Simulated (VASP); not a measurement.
# CS₂: convergence, self-consistent run

CS₂, molecule in box, 3 atoms in the cell. PBE; PAW potentials S, C (PBE set). VASP 6.6.1. The cell is changed on purpose: last atom moved by 0.08 Å along z.

Wanted: energy within 0.5 meV/atom; forces within 0.003 eV/Å.

What the run is for: forces; Accuracy asked: tight.

POSCAR:
```
CS2
1.0
   12.0000000000      0.0000000000      0.0000000000
    0.0000000000     10.0000000000      0.0000000000
    0.0000000000      0.0000000000     11.0000000000
S C
2 1
Direct
    0.6141666700      0.4865000000      0.5693727300
    0.3880000000      0.5177000000      0.4368090900
    0.5010833300      0.5021000000      0.5103636400
```

The series start from Plane-wave cutoff (eV): 520; Bands in all (NBANDS): 19; Aspherical gradient terms in the spheres (LASPH): yes; Projection operators (LREAL): Auto, ROPT -0.00025; Electronic algorithm: ALGO=Normal. Each series keeps the choices made before it, and each single choice may use up half of a tolerance.

## Plane-wave cutoff (eV)

| Plane-wave cutoff (eV) | Energy less reference (meV/atom) | Forces, largest deviation (eV/Å) | SCF iterations | Time (s) |
|---|---|---|---|---|
| 400 | 0.85 | 0.0188 | 26 | 46 |
| 460 | 2.14 | 0.0154 | 27 | 57 |
| 520 | 2.39 | 0.0125 | 27 | 98 |
| 600 | 1.70 | 0.0083 | 27 | 107 |
| 720 (reference) | 0.00 | 0.0000 | 27 | 148 |

Chosen: 720; the next looser run is off by more than half of the tolerance, so convergence isn't shown beyond this value.

## Bands in all (NBANDS)

| Bands in all (NBANDS) | Energy less reference (meV/atom) | Forces, largest deviation (eV/Å) | SCF iterations | Time (s) |
|---|---|---|---|---|
| 9 | 0.00 | 0.0001 | 27 | 104 |
| 10 | 0.00 | 0.0001 | 27 | 103 |
| 12 | 0.00 | 0.0001 | 26 | 106 |
| 14 | 0.00 | 0.0001 | 26 | 113 |
| 19 | 0.00 | 0.0001 | 27 | 148 |
| 30 (reference) | 0.00 | 0.0000 | 25 | 167 |

Chosen: 9, the loosest value from which every tighter one stays within half of the tolerance.

## Aspherical gradient terms in the spheres (LASPH)

| Aspherical gradient terms in the spheres (LASPH) | Energy less reference (meV/atom) | Forces, largest deviation (eV/Å) | SCF iterations | Time (s) |
|---|---|---|---|---|
| yes | 0.00 | 0.0000 | 27 | 104 |
| no | 4.95 | 0.0100 | 27 | 122 |

Chosen: yes; no other choice that stays within half of the tolerance saves 30 % of the time.

## Projection operators (LREAL)

| Projection operators (LREAL) | Energy less reference (meV/atom) | Forces, largest deviation (eV/Å) | SCF iterations |
|---|---|---|---|
| Auto, ROPT -0.005 | -0.69 | 0.0991 | 27 |
| Auto, ROPT -0.002 | -0.63 | 0.0419 | 27 |
| Auto, ROPT -0.001 | -0.88 | 0.0069 | 27 |
| Auto, ROPT -0.0005 | -0.68 | 0.0082 | 27 |
| Auto, ROPT -0.00025 | -0.67 | 0.0015 | 27 |
| Auto, ROPT -0.0001 | -0.35 | 0.0003 | 27 |
| False (reference) | 0.00 | 0.0000 | 27 |

Chosen: False; the one before it in the list is off by more than half of the tolerance.

## Electronic algorithm

| Electronic algorithm | Energy less reference (meV/atom) | Forces, largest deviation (eV/Å) | SCF iterations | Time (s) |
|---|---|---|---|---|
| ALGO=Normal | 0.00 | 0.0000 | 27 | 97 |
| ALGO=Fast | 0.00 | 0.0003 | 27 | 97 |
| ALGO=VeryFast | ran out of time | ran out of time | 99 | 432 |
| ALGO=All ISEARCH=1 | 0.00 | 0.0005 | 22 | 117 |
| ALGO=All ISEARCH=0 | 0.00 | 0.0005 | 22 | 116 |
| ALGO=Damped TIME=0.4 | 0.00 | 0.0001 | 39 | 131 |
| ALGO=Damped TIME=0.1 | 0.00 | 0.0009 | 82 | 287 |

Chosen: ALGO=Normal.

A joint check of all choices isn't shown.

## The input

INCAR:
```
GGA = PE ; ISMEAR = 0
SIGMA = 0.03 ; LWAVE = False
LCHARG = False ; ISIF = 0
PREC = Accurate ; LASPH = True
LREAL = False ; ALGO = Normal
EDIFF = 1E-6 ; NELM = 120
GGA_COMPAT = False ; ENCUT = 720
EFERMI = MIDGAP ; NELMDL = -8
NBANDS = 9
```

KPOINTS:
```
k-points
0
Gamma
  1 1 1
```

Commands:
```
cat potpaw_PBE.64/S/POTCAR potpaw_PBE.64/C/POTCAR > POTCAR
mpirun -np 1 vasp_gam > vasp.out
```

The chosen input took VASP 6.6.1 97 s on 1 core (Intel Xeon Platinum 8488C (Sapphire Rapids)), a shared host.

## An input that fails: smearing far too wide

It runs to its end, but against the unchanged starting input it is off by 140.07 meV/atom in the energy, 0.5889 eV/Å in the forces.

Changes against the starting input:
```
- SIGMA = 0.03
- NELM = 120
+ SIGMA = 2.0
+ NELM = 80
```
